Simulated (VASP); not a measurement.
Given:

```
CELL_PARAMETERS angstrom
      0.00000     4.29840     4.29840
      4.29840     0.00000     4.29840
      4.29840     4.29840     0.00000
ATOMIC_POSITIONS crystal
  Rb 0.25000 0.25000 0.25000
  Rb 0.75000 0.75000 0.75000
  Te 0.00000 0.00000 0.00000
```

The numbers are results of PBE GGA, VASP's PBE PAW potentials (set 64) (plane waves; VASP), not measurements. Run with 400 eV cut-off, 4×4×4 Γ-centred mesh, Gaussian smearing of 0.050 eV, potentials Rb_sv Te.

Task: What does the run give for the energy per atom (σ→0)?

Result: 
```json
{
 "energy per atom (σ→0)": "-2680 meV/atom"
}
```

The absolute energy has meaning only against runs of the same code, potentials and settings.

The structure comes from a computed database's Rb2Te entry (Fm-3m); how it stands against other phases isn't given here. It was relaxed first.
